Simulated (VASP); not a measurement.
# LaS (Fm-3m) in VASP: further runs

Runs on LaS. Level: PBEsol. Tasks: single point, relaxation of cell and atoms.

Everything below comes from runs of VASP 6.6.1. Logs are shortened: lines on timing, memory, paths and dates and some standing lists are left out, and cuts for length are marked.

### 1 Starting point

The structure is cubic, space group Fm-3m (No. 225). Conventional cell: a = 5.531 Å, b = 5.531 Å, c = 5.531 Å, α = 90.00°, β = 90.00°, γ = 90.00°. La (site symmetry m-3m) has 6 S at 2.77 Å as nearest neighbours. S (site symmetry m-3m) is surrounded by 6 La at 2.77 Å.

The cell was built by a generator and needn't be a form met in nature.

### 2 Single point, PBEsol

File INCAR:

```
SYSTEM = LaS
  PREC = Accurate
  ENCUT = 520
  EDIFF = 1E-6
  ISMEAR = 0
  SIGMA = 0.05
  LREAL = .FALSE.
  LASPH = .TRUE.
  NELM = 100
  ALGO = Normal
  ISIF = 2
  LWAVE = .FALSE.
  LCHARG = .FALSE.
  GGA = PS
  NBANDS = 16
```

File KPOINTS:

```
Automatic mesh
0
G
  12 12 12
  0 0 0
```

File POSCAR:

```
LaS
1.0
    0.0000000000      2.7654596280      2.7654596280
    2.7654596280      0.0000000000      2.7654596280
    2.7654596280      2.7654596280      0.0000000000
La S
1 1
Direct
    0.0000000000      0.0000000000      0.0000000000
    0.5000000000      0.5000000000      0.5000000000
```

Potentials or basis: VASP PAW PBE potentials, release 64 (La, S).

Run with:

```sh
$ cat potpaw_PBE.64/La/POTCAR potpaw_PBE.64/S/POTCAR > POTCAR
$ mpirun -np 1 vasp_std > vasp.out
```

OUTCAR:

```text
SYSTEM = LaS
   PREC = Accurate
   ENCUT = 520
   EDIFF = 1E-6
   ISMEAR = 0
   LREAL = .FALSE.
   LASPH = .TRUE.
   NELM = 100
   ISIF = 2
   GGA = PS

 ion  position               nearest neighbor table
   1  0.000  0.000  0.000-   2 2.77   2 2.77   2 2.77   2 2.77   2 2.77   2 2.77
   2  0.500  0.500  0.500-   1 2.77   1 2.77   1 2.77   1 2.77   1 2.77   1 2.77

  LATTYP: Found a face centered cubic cell.
 ALAT       =     5.5309192560

  Lattice vectors:

 A1 = (   0.0000000000,   2.7654596280,   2.7654596280)
 A2 = (   2.7654596280,   0.0000000000,   2.7654596280)
 A3 = (   2.7654596280,   2.7654596280,   0.0000000000)

Analysis of symmetry for initial positions (statically):
=====================================================================
 Subroutine PRICEL returns:
 Original cell was already a primitive cell.

 Routine SETGRP: Setting up the symmetry group for a
 face centered cubic supercell.

 Subroutine GETGRP returns: Found 48 space group operations
 (whereof 48 operations were pure point group operations)
 out of a pool of 48 trial point group operations.

The static configuration has the point symmetry O_h .

Analysis of symmetry for dynamics (positions and initial velocities):
=====================================================================
 Subroutine PRICEL returns:
 Original cell was already a primitive cell.

 Routine SETGRP: Setting up the symmetry group for a
 face centered cubic supercell.

 Subroutine GETGRP returns: Found 48 space group operations
 (whereof 48 operations were pure point group operations)
 out of a pool of 48 trial point group operations.

The dynamic configuration has the point symmetry O_h .

 Subroutine INISYM returns: Found 48 space group operations
 (whereof 48 operations are pure point group operations),
 and found     1 'primitive' translations

----------------------------------------------------------------------------------------

                                     Primitive cell

  volume of cell :      42.2992

  direct lattice vectors                    reciprocal lattice vectors
     0.000000000  2.765459628  2.765459628    -0.180801772  0.180801772  0.180801772
     2.765459628  0.000000000  2.765459628     0.180801772 -0.180801772  0.180801772
     2.765459628  2.765459628  0.000000000     0.180801772  0.180801772 -0.180801772

  length of vectors
     3.910950512  3.910950512  3.910950512     0.313157854  0.313157854  0.313157854

  position of ions in fractional coordinates (direct lattice)
     0.000000000  0.000000000  0.000000000
     0.500000000  0.500000000  0.500000000

  ion indices of the primitive-cell ions
   primitive index   ion index
                 1           1
                 2           2

----------------------------------------------------------------------------------------

 KPOINTS: Automatic mesh

Automatic generation of k-mesh.
 Grid dimensions read from file:
 generate k-points for:   12   12   12

 Generating k-lattice:

  Cartesian coordinates                     Fractional coordinates (reciprocal lattice)
    -0.015066814  0.015066814  0.015066814     0.083333333  0.000000000  0.000000000
     0.015066814 -0.015066814  0.015066814     0.000000000  0.083333333  0.000000000
     0.015066814  0.015066814 -0.015066814     0.000000000  0.000000000  0.083333333

  Length of vectors
     0.026096488  0.026096488  0.026096488

  Shift w.r.t. Gamma in fractional coordinates (k-lattice)
     0.000000000  0.000000000  0.000000000

 Subroutine IBZKPT returns following result:
 ===========================================

 Found     72 irreducible k-points:

 Following reciprocal coordinates:
            Coordinates               Weight
  0.000000  0.000000  0.000000      1.000000
  0.083333  0.000000  0.000000      8.000000
  0.166667  0.000000  0.000000      8.000000
  0.250000  0.000000  0.000000      8.000000
  0.333333  0.000000  0.000000      8.000000
  0.416667  0.000000  0.000000      8.000000
[... 16 lines left out ...]
  0.500000  0.166667  0.000000     24.000000
 -0.416667  0.166667  0.000000     24.000000
 [... further k-points ...]
   k-points           NKPTS =     72   k-points in BZ     NKDIM =     72   number of bands    NBANDS=     16
   number of dos      NEDOS =    301   number of ions     NIONS =      2
   total plane-waves  NPLWV =  27000
   dimension x,y,z NGX =    30 NGY =   30 NGZ =   30
   dimension x,y,z NGXF=    60 NGYF=   60 NGZF=   60
   ions per type =               1   1
   NGX,Y,Z   is equivalent  to a cutoff of  12.75, 12.75, 12.75 a.u.
   NGXF,Y,Z  is equivalent  to a cutoff of  25.50, 25.50, 25.50 a.u.
 SYSTEM =  LaS
   PREC   = accura    normal or accurate (medium, high low for compatibility)
   ISTART =      0    job   : 0-new  1-cont  2-samecut
   ICHARG =      2    charge: 1-file 2-atom 10-const
   ISPIN  =      1    spin polarized calculation?
   LNONCOLLINEAR =      F non collinear calculations
   LSORBIT =      F    spin-orbit coupling
   LASPH  =      T    aspherical Exc in radial PAW
   ENCUT  =  520.0 eV  38.22 Ry    6.18 a.u.   7.27  7.27  7.27*2*pi/ulx,y,z
   NELM   =    100;   NELMIN=  2; NELMDL= -5     # of ELM steps
   EDIFF  = 0.1E-05   stopping-criterion for ELM
   LREAL  =      F    real-space projection
   EDIFFG = 0.1E-04   stopping-criterion for IOM
   NSW    =      0    number of steps for IOM
   IBRION =     -1    ionic relax: 0-MD 1-quasi-New 2-CG
   NFREE  =      0    steps in history (QN), initial steepest desc. (CG)
   ISIF   =      2    stress and relaxation
   ISYM   =      2    0-nonsym 1-usesym 2-fastsym
   POTIM  = 0.5000    time-step for ionic-motion
   TEBEG  =    0.0;   TEEND  =   0.0 temperature during run
   PSTRESS=    0.0 pullay stress
   NELECT =      17.0000    total number of electrons
   NUPDOWN=      -1.0000    fix difference up-down
   EMIN   =  10.00;   EMAX   =-10.00  energy-range for DOS
   EFERMI =   0.00;   METHOD = LEGACY
   ISMEAR =     0;   SIGMA  =   0.05  broadening in eV -4-tet -1-fermi 0-gaus
   EFERMI_NEDOS =   21; number of points for ismear=-14 and -15
   IALGO  =     38    algorithm
   IMIX   =      4    mixing-type and parameters
     AMIX     =   0.40;   BMIX     =  1.00
     AMIX_MAG =   1.60;   BMIX_MAG =  1.00
  volume/ion in A,a.u.               =      21.15       142.72
  Fermi-wavevector in a.u.,A,eV,Ry     =   1.208130  2.283035 19.858779  1.459579
  Thomas-Fermi vector in A             =   2.343747
   LORBIT       =      0    0 simple, 1 ext, 2 COOP (PROOUT), +10 PAW based schemes
   GGA     = PS    functional components
   LHFCALC =     F    Hartree Fock is set to
   AEXX    =    0.0000 exact exchange contribution
   IVDW    =     0    specifies the selected vdW correction
   LEPSILON=     F    determine dielectric tensor
   LRPA    =     F    only Hartree local field effects (RPA)
 non-spin polarized calculation
 Gauss-broadening in eV      SIGMA  =   0.05
  energy-cutoff  :      520.00
  volume of cell :       42.30
 maximum number of plane-waves:      1159
 NGX is ok and might be reduce to    30
   NGX = 15   NGY = 15   NGZ = 15

 number of electron      16.9999999 magnetization

 Free energy of the ion-electron system (eV)
  ---------------------------------------------------
  ext. energy  EPLUGINS =         0.00000000
  ---------------------------------------------------
  free energy    TOTEN  =       -13.88091978 eV

  energy without entropy =      -13.87974756  energy(sigma->0) =      -13.88033367

 E-fermi :  10.4986     XC(G=0): -11.0167

 val. band max:       10.4914637607   @ k =  -0.0833   0.0833   0.0000
 cond. band min:      10.5081687480   @ k =  -0.3333   0.4167   0.1667
 fundamental gap:      0.0167049873
 Fermi energy:        10.4986460024

 k-point     1 :       0.0000    0.0000    0.0000
  band No.  band energies     occupation
      1     -21.9317      2.00000
      2      -5.3570      2.00000
      3      -5.3570      2.00000
      4      -5.3570      2.00000
      5      -3.5120      2.00000
      6       7.3494      2.00000
[... 8 lines left out ...]
     15      13.3185      0.00000
     16      13.5562      0.00000

 k-point     2 :       0.0833    0.0000    0.0000
  band No.  band energies     occupation
      1     -21.9201      2.00000
      2      -5.6430      2.00000
      3      -5.3633      2.00000
      4      -5.3633      2.00000
      5      -3.2127      2.00000
      6       7.0693      2.00000
[... 8 lines left out ...]
     15      13.5581      0.00000
     16      13.5752      0.00000

 k-point     3 :       0.1667    0.0000    0.0000
  band No.  band energies     occupation
      1     -21.8883      2.00000
      2      -6.1989      2.00000
      3      -5.3804      2.00000
      4      -5.3804      2.00000
      5      -2.6178      2.00000
      6       6.4129      2.00000
[... 8 lines left out ...]
     15      13.5623      0.00000
     16      13.6367      0.00000

 k-point     4 :       0.2500    0.0000    0.0000
  band No.  band energies     occupation
      1     -21.8442      2.00000
      2      -6.7496      2.00000
      3      -5.4033      2.00000
      4      -5.4033      2.00000
      5      -2.0062      2.00000
      6       5.6656      2.00000
[... 8 lines left out ...]
     15      13.5684      0.00000
     16      13.7554      0.00000
[... 324 lines left out ...]
 k-point    22 :       0.4167    0.1667    0.0000
  band No.  band energies     occupation
      1     -21.7647      2.00000
      2      -7.1390      2.00000
      3      -5.6279      2.00000
      4      -5.5819      2.00000
      5      -1.8112      2.00000
      6       5.2184      2.00000
[... 8 lines left out ...]
     15      13.5171      0.00000
     16      13.9112      0.00000

 k-point    23 :       0.5000    0.1667    0.0000
  band No.  band energies     occupation
      1     -21.7414      2.00000
      2      -7.3166      2.00000
      3      -5.7058      2.00000
      4      -5.5584      2.00000
      5      -1.6223      2.00000
      6       5.0863      2.00000
[... 8 lines left out ...]
     15      13.5063      0.00000
     16      13.9856      0.00000

 k-point    24 :      -0.4167    0.1667    0.0000
  band No.  band energies     occupation
      1     -21.7383      2.00000
      2      -7.3502      2.00000
      3      -5.7680      2.00000
      4      -5.5112      2.00000
      5      -1.5131      2.00000
      6       4.8984      2.00000
[... 8 lines left out ...]
     15      13.5013      0.00000
     16      14.1030      0.00000

 [... further k-points ...]

------------------------ aborting loop because EDIFF is reached ----------------------------------------

  FORCE on cell =-STRESS in cart. coord.  units (eV):
  Direction    XX          YY          ZZ          XY          YZ          ZX
  --------------------------------------------------------------------------------------
  -------------------------------------------------------------------------------------
  Total        4.7137271      4.7137271      4.7137271      0.0000000      0.0000000      0.0000000
  in kB      178.5430942    178.5430942    178.5430942      0.0000000      0.0000000      0.0000000
  external PRESSURE =     178.5430942 kB  Pullay stress =       0.0000000 kB

 VOLUME and BASIS-vectors are now :
 -----------------------------------------------------------------------------
  energy-cutoff  :      520.00
  volume of cell :       42.30
      direct lattice vectors                 reciprocal lattice vectors
     0.000000000  2.765459628  2.765459628    -0.180801772  0.180801772  0.180801772
     2.765459628  0.000000000  2.765459628     0.180801772 -0.180801772  0.180801772
     2.765459628  2.765459628  0.000000000     0.180801772  0.180801772 -0.180801772

 POSITION                                       TOTAL-FORCE (eV/Angst)
 -----------------------------------------------------------------------------------
      0.00000      0.00000      0.00000         0.000000      0.000000      0.000000
      2.76546      2.76546      2.76546        -0.000000     -0.000000     -0.000000
 -----------------------------------------------------------------------------------
    total drift:                               -0.000000      0.000000      0.000000

  FREE ENERGIE OF THE ION-ELECTRON SYSTEM (eV)
  ---------------------------------------------------
  free  energy   TOTEN  =       -13.8809197849 eV

  energy  without entropy=      -13.8797475575  energy(sigma->0) =      -13.88033367
```

It took 48 s on 1 thread of Intel Xeon Platinum 8488C (Sapphire Rapids), shared host; peak memory 0.21 GiB.

What came out:

| Property | Result |
| --- | --- |
| Free energy | -13.8809 eV |
| Pressure | 17.9 GPa |
| Band gap on the k mesh | none (metal or under the smearing width) |

Caveat: so large a pressure means that the cell lies far from this level's equilibrium, or that cutoff or potentials fall short; the potentials were made for another functional, which shifts forces and pressure. The run has no spin-orbit coupling, so splittings on La are missing.

### 3 Relaxation of cell and atoms, PBEsol, target pressure 18 GPa, at which the enthalpy is minimised

This run uses another cell than the first one, of 21.25 Å³/atom, 1.005 times its volume.

File INCAR:

```
ALGO     = Fast           # electronic algorithm
EDIFF    = 1E-6           # SCF threshold, eV
EDIFFG   = -0.005         # ionic threshold
ENCUT    = 600            # plane-wave cutoff, eV
GGA      = PS             # functional
IBRION   = 2              # ionic algorithm
ISIF     = 3              # what is computed and relaxed
ISMEAR   = 0              # smearing method
LASPH    = T              # aspherical terms in the spheres
LCHARG   = F              # write CHGCAR
LREAL    = F              # projectors in reciprocal space
LWAVE    = F              # write WAVECAR
NELM     = 100            # most SCF steps
NSW      = 80             # ionic steps
PREC     = Accurate       # precision mode
PSTRESS  = 180.0        
SIGMA    = 0.05           # smearing width, eV
```

File KPOINTS:

```
k-points
0
Gamma
  12 12 12
```

File POSCAR:

```
LaS
1.0
    0.0000000000      2.7698291284      2.7698291284
    2.7698291284      0.0000000000      2.7698291284
    2.7698291284      2.7698291284      0.0000000000
La S
1 1
Direct
    0.0000000000      0.0000000000      0.0000000000
    0.5000000000      0.5000000000      0.5000000000
```

Potentials or basis: VASP PAW PBE potentials, release 64 (La, S).

Run with:

```sh
$ cat potpaw_PBE.64/La/POTCAR potpaw_PBE.64/S/POTCAR > POTCAR
$ mpirun -np 1 vasp_std > vasp.out
```

Run time: 1.9 min. Hardware: 1 thread of Intel Xeon Platinum 8488C (Sapphire Rapids), shared host; peak memory 0.25 GiB.

The run converged. Its results:

```
Free energy                                            : -13.8781 eV
Relaxed volume                                         : 21.13 Å³/atom
Relaxed cell                                           : a = 3.910 Å, b = 3.910 Å, c = 3.910 Å, α = 60.00°, β = 60.00°, γ = 60.00°
Space group after relaxing (to 0.05 Å)                 : Fm-3m (No. 225)
Energy change on relaxing (the enthalpy is what falls) : +12.6 meV/atom
Ionic steps                                            : 3
Pressure after relaxing                                : 18.0 GPa
Band gap on the k mesh                                 : none (metal or under the smearing width)
```

Step by step:
| step | energy change (eV) | largest force (eV/Å) | pressure (GPa) | volume (Å³) |
| --- | --- | --- | --- | --- |
| 1 | 0.0000 | 0.0000 | 17.12 | 42.50 |
| 2 | 0.0820 | 0.0000 | 19.93 | 41.79 |
| 3 | 0.0253 | 0.0000 | 18.01 | 42.27 |

Final structure:
```
La S
1.0
     0.00000    2.76480    2.76480
     2.76480    0.00000    2.76480
     2.76480    2.76480    0.00000
La S
1 1
Cartesian
  0.0000 0.0000 0.0000
  2.7648 2.7648 2.7648
```

Levels at points of the mesh, in eV from the Fermi level:
| k point | band 4 | band 5 | band 6 | band 7 | band 8 | band 9 | band 10 | band 11 | band 12 |
| --- | --- | --- | --- | --- | --- | --- | --- | --- | --- |
| (0.00, 0.00, 0.00) | -15.85 | -14.01 | -3.15 | -3.15 | -3.15 | 0.13 | 0.13 | 0.13 | 1.34 |
| (0.50, 0.00, 0.00) | -15.95 | -11.51 | -6.10 | -5.09 | -5.09 | 1.61 | 2.18 | 2.18 | 2.77 |
| (0.50, 0.50, 0.00) | -16.36 | -14.07 | -2.99 | -2.95 | -2.95 | -2.34 | 2.51 | 2.52 | 2.72 |

Caveat: the cell is relaxed towards a set pressure, so the enthalpy falls and the energy may rise; the PAW data sets were made with another functional, which shifts forces and pressure a little. The run has no spin-orbit coupling, so splittings on La are missing.

### 4 Single point, PBEsol

File INCAR:

```
SYSTEM = LaS
PREC     = Accurate       ! precision mode
ENCUT    = 520            ! plane-wave cutoff, eV
EDIFF    = 1E-6           ! SCF threshold, eV
ISMEAR   = 0              ! smearing method
SIGMA    = 0.05           ! smearing width, eV
LREAL    = .False.        ! projectors in reciprocal space
LASPH    = .True.         ! aspherical terms in the spheres
NELM     = 100            ! most SCF steps
ALGO     = Normal         ! electronic algorithm
ISIF     = 2              ! what is computed and relaxed
LWAVE    = .False.        ! write WAVECAR
LCHARG   = .False.        ! write CHGCAR
GGA      = PS             ! functional
NBANDS   = 16             ! bands
```

File KPOINTS:

```
regular mesh
0
Gamma
  12 12 12
  0 0 0
```

File POSCAR:

```
LaS
1.0
    0.0000000000      2.7654356682      2.7654356682
    2.7654356682      0.0000000000      2.7654356682
    2.7654356682      2.7654356682      0.0000000000
La S
1 1
Direct
    0.0000000000      0.0000000000      0.0000000000
    0.5000000000      0.5000000000      0.5000000000
```

Run with:

```sh
$ cat potpaw_PBE.64/La/POTCAR potpaw_PBE.64/S/POTCAR > POTCAR
$ mpirun -np 1 vasp_std > vasp.out
```

It took 54 s on 1 thread of Intel Xeon Platinum 8488C (Sapphire Rapids), shared host; peak memory 0.21 GiB.

The run converged. Its results:

```
Free energy            : -13.8808 eV
Pressure               : 17.9 GPa
Band gap on the k mesh : none (metal or under the smearing width)
```

Levels at points of the mesh, in eV from the Fermi level:
```csv
k point,band 5,band 6,band 7,band 8,band 9,band 10,band 11,band 12
"(0.00, 0.00, 0.00)",-14.01,-3.15,-3.15,-3.15,0.14,0.14,0.14,1.34
"(0.50, 0.00, 0.00)",-11.51,-6.10,-5.09,-5.09,1.61,2.18,2.18,2.76
"(0.50, 0.50, 0.00)",-14.07,-2.99,-2.95,-2.95,-2.34,2.51,2.52,2.72
```

Caveat: so large a pressure means that the cell lies far from this level's equilibrium, or that cutoff or potentials fall short; the potentials were made for another functional, which shifts forces and pressure. Spin-orbit coupling is left out, which matters for the levels of La.
